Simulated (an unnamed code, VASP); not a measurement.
## Cross-check of Te2Mo (2H-MoTe2 monolayer) between VASP and the unnamed code

Wanted: the spread between two codes on one cell, functional and k mesh. The cell is taken from a series of runs on this material, whose earlier steps may have relaxed, scaled, displaced or heated it; both programs get it as it stands.

Main program and level: unnamed code; plane waves, with VASP 6.6.1 beside it; PBE with D3(BJ).

### Step 1. Set-up

The cell holds 3 atoms: 2 Te and 1 Mo. Its edges and angles: a = 3.504 Å, b = 3.504 Å, c = 21.634 Å, α = 90.0°, β = 90.0°, γ = 120.0°. Vacuum lies along c.

### Step 2. VASP: single point, PBE with D3(BJ)

With cell and atoms fixed, the geometry can't cause a difference; cores, projectors, grids and the points listed under the comparison can.

Lines of VASP's logs that name or quote its potential files are left out.

INCAR reads:

```
SYSTEM = Te2Mo
PREC = Accurate
ENCUT = 400
EDIFF = 1E-06
NELM = 120
ISMEAR = -1
SIGMA = 0.02585
LREAL = .FALSE.
ALGO = Normal
GGA = PE
IVDW = 12
NBANDS = 19
LASPH = .TRUE.
LORBIT = 11
LWAVE = .FALSE.
LCHARG = .FALSE.
ISIF = 2
LDIPOL = .TRUE.
IDIPOL = 3
DIPOL = 0.5 0.5 0.5
LVHAR = .TRUE.
GGA_COMPAT = .FALSE.
EFERMI = MIDGAP
NELMDL = -8
```

POSCAR reads:

```
Te2Mo
1.0
    3.5040334455      0.0000000000      0.0000000000
   -1.7520167228      3.0345819795      0.0000000000
    0.0000000000      0.0000000000     21.6339187036
Te Mo
2 1
Direct
    0.3333333333      0.6666666667      0.4160133965
    0.3333333333      0.6666666667      0.5839866035
    0.0000000000      0.0000000000      0.5000000000
```

KPOINTS reads:

```
Automatic mesh
0
Gamma
18 18 1
0 0 0
```

PAW data sets: Te and Mo_sv (PBE family, release 64).

On the command line:

```bash
mpirun -np 1 vasp_std
```

Numbers of over 12 decimals in the logs are rounded to 6 here.

The log of the run:

```text
[banner, memory and clock lines left out]
running    1 mpi-ranks, on    1 nodes
 distrk:  each k-point on    1 cores,    1 groups
 distr:  one band on    1 cores,    1 groups

 POSCAR found type information on POSCAR TeMo
 POSCAR found :  2 types and       3 ions
 LDA part: xc-table for (Slater+PW92), standard interpolation
 POSCAR, INCAR and KPOINTS ok, starting setup
 FFT: planning ... GRIDC
 FFT: planning ... GRID_SOFT
 FFT: planning ... GRID
 WAVECAR not read
 entering main loop
       N       E                     dE             d eps       ncg     rms          rms(c)
DAV:   1     0.111602154023E+03    0.11160E+03   -0.11719E+04  1990   0.855E+02
DAV:   2    -0.105716753409E+02   -0.12217E+03   -0.11992E+03  1920   0.189E+02
DAV:   3    -0.185012881170E+02   -0.79296E+01   -0.78678E+01  1945   0.416E+01
DAV:   4    -0.186709136375E+02   -0.16963E+00   -0.16931E+00  1976   0.615E+00
DAV:   5    -0.186727667170E+02   -0.18531E-02   -0.18529E-02  1888   0.704E-01
DAV:   6    -0.186728233207E+02   -0.56604E-04   -0.56604E-04  2050   0.957E-02
DAV:   7    -0.186728239200E+02   -0.59927E-06   -0.59926E-06  1916   0.955E-03
DAV:   8    -0.186728239348E+02   -0.14818E-07   -0.14865E-07  1429   0.134E-03    0.152E+01
DAV:   9    -0.182754156398E+02    0.39741E+00   -0.41882E+00  1481   0.118E+01    0.610E+00
DAV:  10    -0.182704098534E+02    0.50058E-02   -0.44155E+00  1463   0.995E+00    0.450E+00
DAV:  11    -0.180105620919E+02    0.25985E+00   -0.12504E+00  1475   0.581E+00    0.142E+00
DAV:  12    -0.180127847064E+02   -0.22226E-02   -0.97660E-02  1722   0.169E+00    0.821E-01
DAV:  13    -0.180066390892E+02    0.61456E-02   -0.26800E-02  1596   0.963E-01    0.215E-01
DAV:  14    -0.180062152984E+02    0.42379E-03   -0.12240E-03  1867   0.207E-01    0.901E-02
DAV:  15    -0.180063524771E+02   -0.13718E-03   -0.16952E-04  1746   0.651E-02    0.542E-02
DAV:  16    -0.180063276564E+02    0.24821E-04   -0.59128E-04  1745   0.117E-01    0.481E-02
DAV:  17    -0.180064660445E+02   -0.13839E-03   -0.28904E-05  1777   0.230E-02    0.410E-02
DAV:  18    -0.180067076882E+02   -0.24164E-03   -0.55853E-05  1751   0.398E-02    0.529E-03
DAV:  19    -0.180067667341E+02   -0.59046E-04   -0.48185E-06  1659   0.829E-03    0.477E-03
DAV:  20    -0.180068394740E+02   -0.72740E-04   -0.30127E-06  1418   0.567E-03    0.258E-03
DAV:  21    -0.180068572300E+02   -0.17756E-04   -0.44238E-07  1430   0.197E-03    0.543E-04
DAV:  22    -0.180068626597E+02   -0.54297E-05   -0.15010E-07  1329   0.947E-04    0.580E-04
DAV:  23    -0.180068639340E+02   -0.12743E-05   -0.32962E-08  1083   0.603E-04    0.758E-05
DAV:  24    -0.180068643402E+02   -0.40616E-06   -0.10967E-08   918   0.305E-04
   1 F= -.19210033E+02 E0= -.19210033E+02  d E =-.369964E-11
```

Hardware: 1 MPI rank of Intel Xeon 6975P-C (Granite Rapids), shared host.

From OUTCAR (step 2):

```text
ion  position               nearest neighbor table
   1  0.333  0.667  0.416-   3 2.72   3 2.72   3 2.72   2 3.63
   2  0.333  0.667  0.584-   3 2.72   3 2.72   3 2.72   1 3.63
   3  0.000  0.000  0.500-   1 2.72   2 2.72   1 2.72   2 2.72   1 2.72   2 2.72

  LATTYP: Found a hexagonal cell.
 ALAT       =     3.5040334455
 C/A-ratio  =     6.1740046264

 Subroutine GETGRP returns: Found 12 space group operations
 (whereof 12 operations were pure point group operations)

The static configuration has the point symmetry D_3h.

 Found     37 irreducible k-points:

   k-points           NKPTS =     37   k-points in BZ     NKDIM =     37   number of bands    NBANDS=     19

   dimension x,y,z NGX =    24 NGY =   24 NGZ =  144
   dimension x,y,z NGXF=    48 NGYF=   48 NGZF=  288

   ENCUT  =  400.0 eV  29.40 Ry    5.42 a.u.   5.71  5.71 35.28*2*pi/ulx,y,z

   NELECT =      26.0000    total number of electrons

 k-points in reciprocal lattice and weights: Automatic mesh
   0.00000000  0.00000000  0.00000000       0.003
   0.05555556  0.00000000  0.00000000       0.019
   0.11111111  0.00000000  0.00000000       0.019
   0.16666667  0.00000000  0.00000000       0.019
   0.22222222  0.00000000  0.00000000       0.019
   0.27777778  0.00000000  0.00000000       0.019
   0.33333333  0.00000000  0.00000000       0.019
   0.38888889  0.00000000  0.00000000       0.019
   0.44444444  0.00000000  0.00000000       0.019
[...]
0.33333333  0.27777778  0.00000000       0.037
   0.33333333  0.33333333  0.00000000       0.006

 dipolmoment           0.000000      0.000000      0.000000 electrons x Angstroem

 average (electrostatic) potential at core
       1 -94.8034       2 -94.8034       3 -82.0581

 E-fermi :  -0.0605

 k-point     1 :       0.0000    0.0000    0.0000
  band No.  band energies     occupation
    ...
      9      -2.2558      2.00000
     10      -2.2558      2.00000
     11      -1.4766      2.00000
     12      -1.4766      2.00000
     13      -1.2316      2.00000
     14       2.5502      0.00000
     15       2.5502      0.00000
     16       2.8286      0.00000
     17       2.8286      0.00000
     18       3.4865      0.00000
    ...

 k-point     2 :       0.0556    0.0000    0.0000
  band No.  band energies     occupation
    ...
      9      -2.3544      2.00000
     10      -2.2189      2.00000
     11      -1.5362      2.00000
     12      -1.4409      2.00000
     13      -1.2304      2.00000
     14       2.3428      0.00000
     15       2.5255      0.00000
     16       2.5867      0.00000
     17       2.7278      0.00000
     18       3.5770      0.00000
    ...

 k-point     3 :       0.1111    0.0000    0.0000
  band No.  band energies     occupation
    ...
      9      -2.6345      2.00000
     10      -2.1110      2.00000
     11      -1.6988      2.00000
     12      -1.4049      2.00000
     13      -1.2386      2.00000
     14       1.9140      0.00000
     15       1.9230      0.00000
     16       2.4633      0.00000
     17       2.6802      0.00000
     18       3.7448      0.00000
    ...

 Edisp (eV)   -1.20317

  Total      -0.09903    -0.09903    -0.06691     0.00000     0.00000    -0.00000
  in kB      -0.68974    -0.68974    -0.46603     0.00000     0.00000    -0.00000
  external pressure =       -0.62 kB  Pullay stress =        0.00 kB

  energy-cutoff  :      400.00
  volume of cell :      230.04
      direct lattice vectors                 reciprocal lattice vectors
     3.504033446  0.000000000  0.000000000     0.285385404  0.164767340  0.000000000
    -1.752016723  3.034581979  0.000000000     0.000000000  0.329534679  0.000000000
     0.000000000  0.000000000 21.633918704     0.000000000  0.000000000  0.046223711

 POSITION                                       TOTAL-FORCE (eV/Angst)
 -----------------------------------------------------------------------------------
     -0.00000      2.02305      9.00000         0.000000      0.000000     -0.013527
     -0.00000      2.02305     12.63392         0.000000      0.000000      0.013527
      0.00000      0.00000     10.81696        -0.000000     -0.000000      0.000000
 -----------------------------------------------------------------------------------
    total drift:                                0.000000     -0.000000     -0.000000

  FREE ENERGIE OF THE ION-ELECTRON SYSTEM (eV)
  ---------------------------------------------------
  free  energy   TOTEN  =       -19.2100328848 eV

  energy  without entropy=      -19.2100328848  energy(sigma->0) =      -19.21003288

 vacuum level on the upper side and lower side of the slab         4.183         4.183

 total charge
# of ion       s       p       d       tot
------------------------------------------
    1        1.384   1.983   0.062   3.429
    2        1.384   1.983   0.062   3.429
    3        2.253   6.148   3.984  12.386
--------------------------------------------------
tot          5.021  10.115   4.108  19.244

[... 3 further parts left out ...]
```

### Step 3. The unnamed code: single point, PBE with D3(BJ)

The unnamed code runs on its PAW soft_1 files.

The same cell, functional, mesh and smearing now go to the unnamed code, which takes its cutoff from its data sets.

input.yaml reads:

```yaml
crystal:
  lattice:
    - [3.5040334455, 0.0, 0.0]
    - [-1.7520167228, 3.0345819795, 0.0]
    - [0.0, 0.0, 21.6339187036]
  atoms:
    - { symbol: Te, position: [0.3333333333, 0.6666666667, 0.4160133965] }
    - { symbol: Mo, position: [0.0, 0.0, 0.5] }
    - { symbol: Te, position: [0.3333333333, 0.6666666667, 0.5839866035] }
kpoints:
  mp_grid: { grid: [18, 18, 1] }
  band_path:
    path: [[0, 0, 0], [0.5, 0, 0], [0.33333333, 0.33333333, 0], [0, 0, 0]]
    npoints: 16
hamiltonian:
  xc: pbe
  dispersion: d3bj
  pseudopotentials: { kind: paw, paw: { folder: soft_1 } }
scf:
  occupations: { method: fermi_dirac, width: 0.02585 }
  convergence: { dr2_threshold: 1.0e-10 }
efield:
  axis: 3
  dipole_correction: true
  ramp_position: 0.97
  ramp_width: 0.06
  amplitude: 0
output:
  dos: { projected: true, e_range: [-6, 5] }
  write_potential: true
  write_density: true
  volumetric_format: npy
  elf: true
```

On the command line:

```bash
dft run input.yaml --threads 2 --pin off --max-ram 3072MiB --backend cpu --events-out ev --progress --plain --runs-dir out
```

The log of the run:

```text
Engine: dft, aarch64-unknown-linux-gnu
Pseudopotentials: kind: paw
Pseudopotential: Te, paw, valence charge 16, recommended cutoff 420 eV (normal), soft_1/Te.paw
Pseudopotential: Mo, paw, valence charge 14, recommended cutoff 420 eV (normal), soft_1/Mo.paw
Functional definition: PBE
  parameter kappa = 0.804
  parameter beta = 0.066725
  exchange = pbe_x(kappa = kappa, mu = beta*pi^2/3)
  correlation = pbe_c(beta = beta)
Crystal: 3 atoms, lattice volume = 230.039 Å³
Basis set: ecut = 420 eV, 4483 PW (Γ)
Bands: 28, of which v1, the nominal top of the filled ones, is band 23 counted from 1 (22 counted from 0)
Symmetry: 6 space group operations
k-points: 37 of 324 (time reversal used)
Non-local potential: Te, projectors of the file, l = 0: 2, l = 1: 2, l = 2: 2, l = 3: 1
Non-local potential: Mo, projectors of the file, l = 0: 3, l = 1: 2, l = 2: 2, l = 3: 1
PAW form: soft (Blöchl's): semilocal exchange-correlation on the pseudo side does not see the compensation charge
PAW one-centre angular grid: Te, 590 points (default); XC on 64 Gauss nodes
PAW one-centre angular grid: Mo, 590 points (default); XC on 64 Gauss nodes
Initial density: superposition of atomic densities (neutral atoms: chi_scale 0, normalization atom)
Initial wavefunctions: pseudopotential atomic-orbital guess
Functional: x = pbe(κ = 0.804, μ = 0.219515), c = pbe(β = 0.066725)
SCF iter   1: F=—  HF=-18918.788340 eV  |F-HF|=—  |Δ(HF+E_count)|=         —  Δρ=2.79e-2  dr2=2.44e0  ethr=3.10e-3  p=0.000 e·Å  D=7.32e-14 V/Å  ΔV_dip=-0.00 eV  dr2_dipole=7.70e-8  V_vac-E_F(+/−)=4.97/4.97 eV  ⟨swp⟩=12.0  Hψ=6051  notcnv=0
efield: sawtooth ramp at fractional position 0.9700 (set: `efield.ramp_position`, or a place that a band, a saddle search or an elastic batch's reference lends), width 0.0600; the density the first Hamiltonian is built on has a dipole p = 0.000 e·Å; the dipole correction subtracts the counter field D = 7.32e-14 V/Å, which shifts the + side's vacuum level by -0.00 eV against the − side's; the planar-averaged density in the ramp window peaks in size at 3.6e-7 e/Å³
preconditioner: auto → Resta (q_TF=auto, 2.086 Å⁻¹)  ε∞=2.8  [insulator: Δε(μ)=1.229 eV  Ē_g=7.668 eV  σ=0.026 eV  W_gap=1.00  n_scr=20 (ndim 8)  ℏωp=10.4 eV  f_vac=0.645  D(μ)=0.00/eV (n_scr^D=0)  ε∞_Penn≈2.8  vacuum switching on, ρ_ref=4.3e-3 e/Å³]
SCF iter   2: F=—  HF=-18918.372839 eV  |F-HF|=—  |Δ(HF+E_count)|=   4.16e-1  Δρ=1.47e-2  dr2=1.93e0  ethr=3.10e-3  p=0.000 e·Å  D=6.26e-5 V/Å  ΔV_dip=-0.00 eV  dr2_dipole=5.78e-7  V_vac-E_F(+/−)=5.34/5.34 eV  ⟨swp⟩=3.0  Hψ=2077  notcnv=0  defer=33
SCF iter   3: F=—  HF=-18918.206182 eV  |F-HF|=—  |Δ(HF+E_count)|=   1.67e-1  Δρ=1.09e-2  dr2=4.36e-1  ethr=3.10e-3  p=-0.000 e·Å  D=-4.68e-5 V/Å  ΔV_dip=0.00 eV  dr2_dipole=2.24e-7  V_vac-E_F(+/−)=4.32/4.32 eV  ⟨swp⟩=2.9  Hψ=1486  notcnv=0  defer=33
SCF iter   4: F=—  HF=-18918.154895 eV  |F-HF|=—  |Δ(HF+E_count)|=   5.13e-2  Δρ=5.05e-3  dr2=7.73e-2  ethr=9.48e-4  p=0.000 e·Å  D=6.15e-6 V/Å  ΔV_dip=-0.00 eV  dr2_dipole=2.81e-10  V_vac-E_F(+/−)=4.36/4.36 eV  ⟨swp⟩=2.2  Hψ=1483  notcnv=0  defer=30
SCF iter   5: F=—  HF=-18918.143722 eV  |F-HF|=—  |Δ(HF+E_count)|=   1.12e-2  Δρ=9.52e-4  dr2=2.38e-3  ethr=1.68e-4  p=-0.000 e·Å  D=-6.42e-5 V/Å  ΔV_dip=0.00 eV  dr2_dipole=4.80e-7  V_vac-E_F(+/−)=4.29/4.29 eV  ⟨swp⟩=2.1  Hψ=1397  notcnv=0  defer=30
SCF iter   6: F=—  HF=-18918.143570 eV  |F-HF|=—  |Δ(HF+E_count)|=   1.52e-4  Δρ=3.75e-4  dr2=5.66e-4  ethr=5.18e-6  p=0.000 e·Å  D=3.49e-4 V/Å  ΔV_dip=-0.01 eV  dr2_dipole=1.48e-5  V_vac-E_F(+/−)=4.25/4.26 eV  ⟨swp⟩=2.0  Hψ=1356  notcnv=0  defer=30
SCF iter   7: F=—  HF=-18918.143507 eV  |F-HF|=—  |Δ(HF+E_count)|=   6.27e-5  Δρ=1.09e-4  dr2=2.48e-4  ethr=1.23e-6  p=-0.001 e·Å  D=-7.54e-4 V/Å  ΔV_dip=0.02 eV  dr2_dipole=6.98e-5  V_vac-E_F(+/−)=4.25/4.24 eV  ⟨swp⟩=2.0  Hψ=1256  notcnv=0  defer=30
SCF iter   8: F=—  HF=-18918.143483 eV  |F-HF|=—  |Δ(HF+E_count)|=   2.40e-5  Δρ=3.29e-5  dr2=5.07e-6  ethr=5.39e-7  p=0.000 e·Å  D=6.77e-5 V/Å  ΔV_dip=-0.00 eV  dr2_dipole=5.31e-7  V_vac-E_F(+/−)=4.24/4.25 eV  ⟨swp⟩=2.0  Hψ=1115  notcnv=0  defer=30
SCF iter   9: F=—  HF=-18918.143483 eV  |F-HF|=—  |Δ(HF+E_count)|=   2.52e-7  Δρ=1.04e-5  dr2=3.45e-7  ethr=1.10e-8  p=0.000 e·Å  D=7.28e-6 V/Å  ΔV_dip=-0.00 eV  dr2_dipole=4.28e-9  V_vac-E_F(+/−)=4.24/4.24 eV  ⟨swp⟩=2.4  Hψ=1437  notcnv=0  defer=30
SCF iter  10: F=—  HF=-18918.143512 eV  |F-HF|=—  |Δ(HF+E_count)|=   2.92e-5  Δρ=2.02e-6  dr2=1.37e-8  ethr=7.51e-10  p=0.000 e·Å  D=2.08e-6 V/Å  ΔV_dip=-0.00 eV  dr2_dipole=4.57e-10  V_vac-E_F(+/−)=4.24/4.24 eV  ⟨swp⟩=2.1  Hψ=1415  notcnv=0  defer=30
SCF iter  11: F=—  HF=-18918.143512 eV  |F-HF|=—  |Δ(HF+E_count)|=   4.05e-9  Δρ=5.11e-7  dr2=1.03e-9  ethr=2.99e-11  p=-0.000 e·Å  D=-3.46e-7 V/Å  ΔV_dip=0.00 eV  dr2_dipole=4.20e-11  V_vac-E_F(+/−)=4.24/4.24 eV  ⟨swp⟩=2.8  Hψ=2016  notcnv=0  defer=30
SCF iter  12: F=-18918.143512 eV  HF=-18918.143512 eV  |F-HF|=7.28e-12  |Δ(HF+E_count)|=  4.37e-10  Δρ=1.21e-7  dr2=6.11e-11  ethr=1.00e-12  p=-0.000 e·Å  D=-6.24e-8 V/Å  ΔV_dip=0.00 eV  dr2_dipole=8.17e-14  V_vac-E_F(+/−)=4.24/4.24 eV  ⟨swp⟩=8.9  Hψ=3739  notcnv=0
SCF 1 converged in 12 iterations: F = -18918.143512 eV  dr2 = 6.11e-11
  greatest PAW one-centre occupation: 0.999 electrons in one spin orbital (limit 2), on the Mo atom at site 1 (counted from 0), in its partial waves of l = 0
NSCF: frozen V_eff on 49 k-points
efield: sawtooth ramp at fractional position 0.9700 (kept from the solve that this one continues, or follows in the run), width 0.0600; the density the first Hamiltonian is built on has a dipole p = -0.000 e·Å; the dipole correction subtracts the counter field D = -6.24e-8 V/Å, which shifts the + side's vacuum level by +0.00 eV against the − side's; the planar-averaged density in the ramp window peaks in size at 1.3e-7 e/Å³
WARN: The output density's exchange-correlation potential varies sharply where the density is thin. Do not read a vacuum level from v_tot or v_xc, or from such a field of the output density. On a cell that repeats whose density bears no net charge and no dipole along the vacuum's axis use v_es (v_loc + v_h of the components); under efield.dipole_correction with no amplitude use v_es + v_field, which holds any externa [...]
SCF converged after 12 iterations
Free energy (F): -18918.143512 eV
Harris-Foulkes:  -18918.143512 eV  (|F-HF|=7.28e-12)
Internal energy: -18918.143512 eV  (E = F + TS)
E sigma→0 (E₀):  -18918.143512 eV
Fermi energy:    1.343511 eV
Dipole field:    D = 0.000000 V/Å  (p = 0.000000 e·Å, saw-weighted, corrected)
Work function:   Φ+ = 4.2393 eV   Φ− = 4.2393 eV
Levels:          The Fermi level and band energies are counted from a zero that moves with the ramp; work functions are not
--- Per-component energies (eV) ---
  E_band       = -1102.911679
  E_kinetic    = 767.810622
  E_local      = -39768.992610  (includes V_loc(G=0)·N_el)
  E_nonlocal   = 282.604981
  E_hartree    = 19496.862839
  E_xc         = -420.925735
  E_vxc        = -423.340703  (∫ρ·V_xc dr)
  E_paw        = -12556.336114  (= ΣΔE_a)
  E_vpaw       = -954.720054  (= ΣTr[D̂ρ^β])
  E_aug_tail   = 0.000232  (compensation charges beyond the density's cutoff)
  E_efield     = 0.000000  (sawtooth field / dipole correction)
  E_vefield    = 0.000000  (∫n·V_field dr)
  E_ewald      = 13282.035582
  E_disp       = -1.203308  (pairwise vdW)
  E_smearing   = -0.000000  (= −TS)
  E_closure    = -0.000000  (closes the sum)
  Σ components = -18918.143512   (vs F -18918.143512, Δ=0.00e0)
--- Band table (eV; the first three rows and the last of 37) ---
  k-point 0: bands = [... 19 lower, -0.8380, -0.0612, -0.0612, 0.1770, 3.9567, 3.9567, 4.2304, 4.2304, ... 1 higher]
  k-point 1: bands = [... 19 lower, -0.8013, -0.1208, -0.0277, 0.1782, 3.7493, 3.9280, 3.9929, 4.1301, ... 1 higher]
  k-point 2: bands = [... 19 lower, -0.6937, -0.2835, 0.0036, 0.1700, 3.3212, 3.3269, 3.8668, 4.0857, ... 1 higher]
  k-point 36: bands = [... 19 lower, -2.2778, -2.1712, -1.0460, 0.7580, 1.9472, 2.5709, 3.3610, 4.9184, ... 1 higher]
```

It took 24 s on 2 threads of Arm Neoverse V1, shared host; peak memory 0.57 GiB.

The column dr2 measures how far the density is from self-consistency, as an energy; F and HF (Harris–Foulkes) agree once it is small.

### Step 4. Side by side

Known differences besides the potentials themselves: the data sets hold 46 valence electrons in the unnamed code (on its PAW soft_1 files) and 26 in VASP; the cutoff is 420 eV in the unnamed code and 400 eV in VASP. Total energies have different zeros and are not compared.

The two programs side by side:

| quantity | unnamed code | VASP | difference |
| --- | --- | --- | --- |
| gap on the k mesh (eV) | 1.189 | 1.188 | +0.001 |

A gap on the mesh is an upper bound, since the band edges may lie between its points. Where the cell holds vacuum, a pressure given here is an average over it and none of the material.

### Step 5. Summary of results

```
difference in gap on the k mesh (single point, PBE with D3(BJ)) : 8.1e-4 eV
```

What this shows: The difference in gap on the k mesh is 8.1e-4 eV (single point, PBE with D3(BJ)), within the 0.08 eV picked in this series as the mark of a large difference. The data sets hold unlike numbers of valence electrons (46 in the unnamed code and 26 in VASP), so part of the differences may come from the potentials. How closely two codes agree says nothing of how well the functional describes the real material.

[Lines on the potential files, build, host, timing and source positions are cut from VASP's logs without a mark.]

[Logs are printed without paths, hosts, clocks, repeated set-up lines and the standing remarks that a program may print on its own settings, such as how far it seeks lower states.]

[Hosts, paths, dates, database ids (printed as entryN), source tags and the programs' standing remarks are cut or masked in the printed files.]

[VASP runs that did not converge can be left out without a line of their own.]
